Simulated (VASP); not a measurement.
A cell of Tm (hcp) near equilibrium:

```yaml
crystal:
  lattice:
    - [1.77946, -3.08211, 0.00000]
    - [1.77946, 3.08211, 0.00000]
    - [0.00000, 0.00000, 5.52231]
  atoms:
    - { symbol: Tm, position: [0.33333, 0.66667, 0.25000] }
    - { symbol: Tm, position: [0.66667, 0.33333, 0.75000] }
```

These are PBE GGA, VASP's PBE PAW potentials (set 64) (plane waves; VASP) values and carry that method's errors.

The 4f electrons are frozen in the core of the lanthanide potential, so 4f levels and their magnetism are missing.

| run | ΔE (meV/atom) | σxx | σyy | σzz | largest shear component, with its sign (GPa) | largest force (eV/Å) |
|---|---|---|---|---|---|---|
| as it is | 0.0 | 0.11 | 0.11 | 0.00 | 0.00 | 0.000 |
| after one change | 22.0 | 1.66 | 4.07 | 3.84 | 0.00 | 0.048 |
Stress is in GPa, positive when the cell is compressed.

Problem. Which change was made?
(A) uniaxial strain of -3.0 % along y
(B) biaxial strain of -3.0 % in the yz plane
(C) uniaxial strain of -2.0 % along x
(D) uniaxial strain of -0.5 % along x

Solution. B, biaxial strain of -3.0 % in the yz plane

The crystal is elemental Tm, a metal, in the hcp structure.
